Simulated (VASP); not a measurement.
# ZnBr2 (R3m) in VASP: further runs

The runs below take ZnBr2 through single point, with PBE.

Program: VASP 6.6.1. These are calculated values, not measurements. Logs are shortened: lines on timing, memory, paths and dates and some standing lists are left out, and cuts for length are marked.

### 1 The cell of the first run

Symmetry: R3m, No. 160, trigonal system. Conventional cell: a = 3.628 Å, b = 3.628 Å, c = 19.642 Å, α = 90.00°, β = 90.00°, γ = 120.00°. Within 3.7 Å of Zn (site symmetry 3m) lie 6 Br at 2.66 Å and 6 Zn at 3.63 Å. Br (site symmetry 3m) has 3 Zn at 2.66 Å and 7 Br at 3.26 to 3.63 Å within 3.7 Å. Br (site symmetry 3m) has 3 Zn at 2.66 Å and 7 Br at 3.26 to 3.63 Å within 3.7 Å.

### 2 Single point, PBE

The input, INCAR:

```
ALGO = Normal ; EDIFF = 1E-6
ENCUT = 500 ; GGA = PE
GGA_COMPAT = False ; ISIF = 2
ISMEAR = 0 ; LASPH = True
LCHARG = True ; LELF = True
LREAL = False ; LVHAR = True
LWAVE = False ; NBANDS = 20
NELM = 120 ; PREC = Accurate
SIGMA = 0.01
```

The input, KPOINTS:

```
k-points
0
Gamma
  6 6 6
```

The input, POSCAR:

```
ZnBr2
1.0
    1.8140475622      1.0473408484      6.5474462414
   -1.8140475622      1.0473408484      6.5474462414
    0.0000000000     -2.0946816968      6.5474462414
Zn Br
1 2
Direct
    0.0000027674      0.0000027674      0.0000027674
    0.4164380184      0.4164380184      0.4164380184
    0.2502258808      0.2502258808      0.2502258808
```

Potentials or basis: VASP PAW PBE potentials, release 64 (Zn, Br).

Launch:

```console
$ cat potpaw_PBE.64/Zn/POTCAR potpaw_PBE.64/Br/POTCAR > POTCAR
$ mpirun -np 1 vasp_std > vasp.out
```

OUTCAR:

```text
EDIFF = 1E-6
   ENCUT = 500
   GGA = PE
   ISIF = 2
   ISMEAR = 0
   LASPH = True
   LREAL = False
   NELM = 120
   PREC = Accurate

 ion  position               nearest neighbor table
   1  0.000  0.000  0.000-   2 2.66   2 2.66   2 2.66   3 2.66   3 2.66   3 2.66
   2  0.416  0.416  0.416-   1 2.66   1 2.66   1 2.66
   3  0.250  0.250  0.250-   1 2.66   1 2.66   1 2.66

  LATTYP: Found a trigonal (rhomboedric) cell.
 ALAT       =     6.8743540565
 COS(alpha) =     0.8607280866

  Lattice vectors:

 A1 = (   1.8140475622,   1.0473408484,   6.5474462414)
 A2 = (  -1.8140475622,   1.0473408484,   6.5474462414)
 A3 = (   0.0000000000,  -2.0946816968,   6.5474462414)

Analysis of symmetry for initial positions (statically):
=====================================================================
 Subroutine PRICEL returns:
 Original cell was already a primitive cell.

 Routine SETGRP: Setting up the symmetry group for a
 trigonal (rhombohedral) supercell.

 Subroutine GETGRP returns: Found  6 space group operations
 (whereof  6 operations were pure point group operations)
 out of a pool of 12 trial point group operations.

The static configuration has the point symmetry C_3v.

Analysis of symmetry for dynamics (positions and initial velocities):
=====================================================================
 Subroutine PRICEL returns:
 Original cell was already a primitive cell.

 Routine SETGRP: Setting up the symmetry group for a
 trigonal (rhombohedral) supercell.

 Subroutine GETGRP returns: Found  6 space group operations
 (whereof  6 operations were pure point group operations)
 out of a pool of 12 trial point group operations.

The dynamic configuration has the point symmetry C_3v.

 Subroutine INISYM returns: Found  6 space group operations
 (whereof  6 operations are pure point group operations),
 and found     1 'primitive' translations

----------------------------------------------------------------------------------------

                                     Primitive cell

  volume of cell :      74.6380

  direct lattice vectors                    reciprocal lattice vectors
     1.814047562  1.047340848  6.547446241     0.275626731  0.159133168  0.050910435
    -1.814047562  1.047340848  6.547446241    -0.275626731  0.159133168  0.050910435
     0.000000000 -2.094681697  6.547446241     0.000000000 -0.318266335  0.050910435

  length of vectors
     6.874354057  6.874354057  6.874354057     0.322312476  0.322312476  0.322312476

  position of ions in fractional coordinates (direct lattice)
     0.000002767  0.000002767  0.000002767
     0.416438018  0.416438018  0.416438018
     0.250225881  0.250225881  0.250225881

  ion indices of the primitive-cell ions
   primitive index   ion index
                 1           1
                 2           2
                 3           3

----------------------------------------------------------------------------------------

 KPOINTS: k-points

Automatic generation of k-mesh.
 Grid dimensions read from file:
 generate k-points for:    6    6    6

 Generating k-lattice:

  Cartesian coordinates                     Fractional coordinates (reciprocal lattice)
     0.045937789  0.026522195  0.008485072     0.166666667 -0.000000000 -0.000000000
    -0.045937789  0.026522195  0.008485072    -0.000000000  0.166666667 -0.000000000
     0.000000000 -0.053044389  0.008485072    -0.000000000 -0.000000000  0.166666667

  Length of vectors
     0.053718746  0.053718746  0.053718746

  Shift w.r.t. Gamma in fractional coordinates (k-lattice)
     0.000000000  0.000000000  0.000000000

 Subroutine IBZKPT returns following result:
 ===========================================

 Found     32 irreducible k-points:

 Following reciprocal coordinates:
            Coordinates               Weight
  0.000000  0.000000  0.000000      1.000000
  0.166667 -0.000000 -0.000000      6.000000
  0.333333  0.000000  0.000000      6.000000
  0.500000 -0.000000  0.000000      3.000000
  0.166667  0.166667 -0.000000      6.000000
  0.333333  0.166667 -0.000000     12.000000
[... 16 lines left out ...]
  0.500000  0.500000  0.166667      6.000000
 -0.333333  0.500000  0.166667     12.000000
 [... further k-points ...]
   k-points           NKPTS =     32   k-points in BZ     NKDIM =     32   number of bands    NBANDS=     20
   number of dos      NEDOS =    301   number of ions     NIONS =      3
   total plane-waves  NPLWV = 125000
   dimension x,y,z NGX =    50 NGY =   50 NGZ =   50
   dimension x,y,z NGXF=   100 NGYF=  100 NGZF=  100
   ions per type =               1   2
   NGX,Y,Z   is equivalent  to a cutoff of  12.09, 12.09, 12.09 a.u.
   NGXF,Y,Z  is equivalent  to a cutoff of  24.18, 24.18, 24.18 a.u.
 SYSTEM =  unknown system
   PREC   = accura    normal or accurate (medium, high low for compatibility)
   ISTART =      0    job   : 0-new  1-cont  2-samecut
   ICHARG =      2    charge: 1-file 2-atom 10-const
   ISPIN  =      1    spin polarized calculation?
   LNONCOLLINEAR =      F non collinear calculations
   LSORBIT =      F    spin-orbit coupling
   LASPH  =      T    aspherical Exc in radial PAW
   ENCUT  =  500.0 eV  36.75 Ry    6.06 a.u.  12.53 12.53 12.53*2*pi/ulx,y,z
   NELM   =    120;   NELMIN=  2; NELMDL= -5     # of ELM steps
   EDIFF  = 0.1E-05   stopping-criterion for ELM
   LREAL  =      F    real-space projection
   EDIFFG = 0.1E-04   stopping-criterion for IOM
   NSW    =      0    number of steps for IOM
   IBRION =     -1    ionic relax: 0-MD 1-quasi-New 2-CG
   NFREE  =      0    steps in history (QN), initial steepest desc. (CG)
   ISIF   =      2    stress and relaxation
   ISYM   =      2    0-nonsym 1-usesym 2-fastsym
   POTIM  = 0.5000    time-step for ionic-motion
   TEBEG  =    0.0;   TEEND  =   0.0 temperature during run
   PSTRESS=    0.0 pullay stress
   NELECT =      26.0000    total number of electrons
   NUPDOWN=      -1.0000    fix difference up-down
   EMIN   =  10.00;   EMAX   =-10.00  energy-range for DOS
   EFERMI =   0.00;   METHOD = LEGACY
   ISMEAR =     0;   SIGMA  =   0.01  broadening in eV -4-tet -1-fermi 0-gaus
   EFERMI_NEDOS =   21; number of points for ismear=-14 and -15
   IALGO  =     38    algorithm
   IMIX   =      4    mixing-type and parameters
     AMIX     =   0.40;   BMIX     =  1.00
     AMIX_MAG =   1.60;   BMIX_MAG =  1.00
  volume/ion in A,a.u.               =      24.88       167.89
  Fermi-wavevector in a.u.,A,eV,Ry     =   1.151894  2.176765 18.053034  1.326861
  Thomas-Fermi vector in A             =   2.288549
   LORBIT       =      0    0 simple, 1 ext, 2 COOP (PROOUT), +10 PAW based schemes
   GGA     = PE    functional components
   LHFCALC =     F    Hartree Fock is set to
   AEXX    =    0.0000 exact exchange contribution
   IVDW    =     0    specifies the selected vdW correction
   LEPSILON=     F    determine dielectric tensor
   LRPA    =     F    only Hartree local field effects (RPA)
 non-spin polarized calculation
 Gauss-broadening in eV      SIGMA  =   0.01
  energy-cutoff  :      500.00
  volume of cell :       74.64
 maximum number of plane-waves:      1937
   NGX = 25   NGY = 25   NGZ = 25

 number of electron      25.9999997 magnetization

 Free energy of the ion-electron system (eV)
  ---------------------------------------------------
  ext. energy  EPLUGINS =         0.00000000
  ---------------------------------------------------
  free energy    TOTEN  =        -6.28488676 eV

  energy without entropy =       -6.28488676  energy(sigma->0) =       -6.28488676

 E-fermi :   0.9101     XC(G=0):  -9.0695

 val. band max:        0.8659148954   @ k =   0.5000   0.5000   0.5000
 cond. band min:       3.1678866709   @ k =   0.0000   0.0000   0.0000
 fundamental gap:      2.3019717754
 Fermi energy:         0.9101153452

 k-point     1 :       0.0000    0.0000    0.0000
  band No.  band energies     occupation
      1     -13.8475      2.00000
      2     -13.0777      2.00000
      3      -5.2199      2.00000
      4      -5.1100      2.00000
      5      -5.1100      2.00000
      6      -4.9848      2.00000
[... 12 lines left out ...]
     19      10.9184      0.00000
     20      12.3367      0.00000

 k-point     2 :       0.1667   -0.0000   -0.0000
  band No.  band energies     occupation
      1     -13.6802      2.00000
      2     -12.9656      2.00000
      3      -5.1973      2.00000
      4      -5.0621      2.00000
      5      -5.0548      2.00000
      6      -5.0082      2.00000
[... 12 lines left out ...]
     19      10.6755      0.00000
     20      11.3432      0.00000

 k-point     3 :       0.3333    0.0000    0.0000
  band No.  band energies     occupation
      1     -13.3075      2.00000
      2     -12.7256      2.00000
      3      -5.2202      2.00000
      4      -5.0556      2.00000
      5      -5.0014      2.00000
      6      -4.9594      2.00000
[... 12 lines left out ...]
     19      11.2430      0.00000
     20      12.1757      0.00000

 k-point     4 :       0.5000   -0.0000    0.0000
  band No.  band energies     occupation
      1     -13.0962      2.00000
      2     -12.5971      2.00000
      3      -5.1919      2.00000
      4      -5.0797      2.00000
      5      -5.0090      2.00000
      6      -4.9644      2.00000
[... 12 lines left out ...]
     19      11.7842      0.00000
     20      11.8958      0.00000

 k-point     5 :       0.1667    0.1667   -0.0000
  band No.  band energies     occupation
      1     -13.6707      2.00000
      2     -12.9784      2.00000
      3      -5.1932      2.00000
      4      -5.0623      2.00000
      5      -5.0534      2.00000
      6      -5.0078      2.00000
[... 12 lines left out ...]
     19      10.8686      0.00000
     20      11.3257      0.00000
[... 353 lines left out ...]
      6      -4.9439      2.00000
[... 12 lines left out ...]
     19      11.2080      0.00000
     20      11.7830      0.00000

 k-point    22 :      -0.1667    0.3333    0.1667
  band No.  band energies     occupation
      1     -13.0917      2.00000
      2     -12.6096      2.00000
      3      -5.1610      2.00000
      4      -5.1505      2.00000
      5      -4.9616      2.00000
      6      -4.9320      2.00000
[... 12 lines left out ...]
     19      10.8501      0.00000
     20      12.6460      0.00000

 k-point    23 :       0.5000    0.5000    0.1667
  band No.  band energies     occupation
      1     -13.2315      2.00000
      2     -12.8195      2.00000
      3      -5.1937      2.00000
      4      -5.0537      2.00000
      5      -5.0206      2.00000
      6      -4.9598      2.00000
[... 12 lines left out ...]
     19      10.8577      0.00000
     20      12.1405      0.00000

 k-point    24 :      -0.3333    0.5000    0.1667
  band No.  band energies     occupation
      1     -13.0492      2.00000
      2     -12.6604      2.00000
      3      -5.1594      2.00000
      4      -5.1252      2.00000
      5      -4.9620      2.00000
      6      -4.9481      2.00000
[... 12 lines left out ...]
     19      10.7501      0.00000
     20      11.8798      0.00000

 [... further k-points ...]
[... 5 lines left out ...]
  --------------------------------------------------------------------------------------
  -------------------------------------------------------------------------------------
  Total        1.1982841      1.1982841      1.2275654      0.0000000      0.0000000      0.0000000
  in kB       25.7223403     25.7223403     26.3508913      0.0000000      0.0000000      0.0000000
  external PRESSURE =      25.9318573 kB  Pullay stress =       0.0000000 kB

 VOLUME and BASIS-vectors are now :
 -----------------------------------------------------------------------------
  energy-cutoff  :      500.00
  volume of cell :       74.64
      direct lattice vectors                 reciprocal lattice vectors
     1.814047562  1.047340848  6.547446241     0.275626731  0.159133168  0.050910435
    -1.814047562  1.047340848  6.547446241    -0.275626731  0.159133168  0.050910435
     0.000000000 -2.094681697  6.547446241     0.000000000 -0.318266335  0.050910435

 POSITION                                       TOTAL-FORCE (eV/Angst)
 -----------------------------------------------------------------------------------
      0.00000      0.00000      0.00005         0.000000      0.000000     -0.000377
      0.00000      0.00000      8.17982         0.000000     -0.000000      0.122883
      0.00000      0.00000      4.91502         0.000000      0.000000     -0.122506
 -----------------------------------------------------------------------------------
    total drift:                               -0.000000      0.000000     -0.000027

  FREE ENERGIE OF THE ION-ELECTRON SYSTEM (eV)
  ---------------------------------------------------
  free  energy   TOTEN  =        -6.2848867581 eV

  energy  without entropy=       -6.2848867581  energy(sigma->0) =       -6.28488676
```

Run time: 2.2 min. Hardware: 1 thread of Intel Xeon 8481C, shared host; peak memory 0.35 GiB.

What came out:

```
Free energy            : -6.2849 eV
Pressure               : 2.6 GPa
Largest force          : 0.123 eV/Å
Band gap on the k mesh : 2.30 eV (least direct gap 2.40 eV)
```

Forces on the atoms (eV/Å):
```
Zn   0.000  0.000  0.000
Br   0.000  0.000  0.123
Br   0.000  0.000 -0.123
```

Levels at points of the mesh, in eV from the valence-band top:
```tsv
k point	band 11	band 12	band 13	band 14	band 15	band 16
(0.00, 0.00, 0.00)	-0.42	-0.10	-0.10	2.30	6.39	8.06
(0.50, 0.00, 0.00)	-1.48	-0.68	-0.28	2.61	4.75	6.74
(0.50, 0.50, 0.00)	-1.63	-0.72	-0.47	2.96	5.07	6.76
(0.50, 0.50, 0.50)	-0.50	0.00	0.00	3.30	5.90	8.00
```

A k mesh can miss the band edges.

### 3 Single point, PBE

The input, INCAR:

```
SYSTEM = ZnBr2
ALGO = Normal
EDIFF = 1E-6
ENCUT = 500
GGA = PE
GGA_COMPAT = .False.
ISIF = 2
ISMEAR = 0
LASPH = .True.
LCHARG = .True.
LELF = .True.
LREAL = .False.
LVHAR = .True.
LWAVE = .False.
NBANDS = 20
NELM = 120
PREC = Accurate
SIGMA = 0.01
```

The input, KPOINTS:

```
k-points
0
Gamma
  6 6 6
  0 0 0
```

POSCAR is that of step 2.

Potentials or basis: VASP PAW PBE potentials, release 64 (Zn, Br).

Launch:

```console
$ cat potpaw_PBE.64/Zn/POTCAR potpaw_PBE.64/Br/POTCAR > POTCAR
$ mpirun -np 1 vasp_std > vasp.out
```

Run time: 2.2 min. Hardware: 1 thread of Intel Xeon 8481C, shared host; peak memory 0.35 GiB.

The run converged. Its results:

```
Free energy            : -6.2849 eV
Pressure               : 2.6 GPa
Largest force          : 0.123 eV/Å
Band gap on the k mesh : 2.30 eV (least direct gap 2.40 eV)
```

Forces on the atoms (eV/Å):
```
Zn   0.000  0.000  0.000
Br   0.000  0.000  0.123
Br   0.000  0.000 -0.123
```

Levels at points of the mesh, in eV from the valence-band top:
| k point | band 9 | band 10 | band 11 | band 12 | band 13 | band 14 | band 15 | band 16 | band 17 | band 18 |
| --- | --- | --- | --- | --- | --- | --- | --- | --- | --- | --- |
| (0.00, 0.00, 0.00) | -0.67 | -0.42 | -0.42 | -0.10 | -0.10 | 2.30 | 6.39 | 8.06 | 8.06 | 8.81 |
| (0.50, 0.00, 0.00) | -3.39 | -2.95 | -1.48 | -0.68 | -0.28 | 2.61 | 4.75 | 6.74 | 8.44 | 9.11 |
| (0.50, 0.50, 0.00) | -3.45 | -2.79 | -1.63 | -0.72 | -0.47 | 2.96 | 5.07 | 6.76 | 7.91 | 8.40 |
| (0.50, 0.50, 0.50) | -2.09 | -0.50 | -0.50 | 0.00 | 0.00 | 3.30 | 5.90 | 8.00 | 8.00 | 8.98 |

A k mesh can miss the band edges.
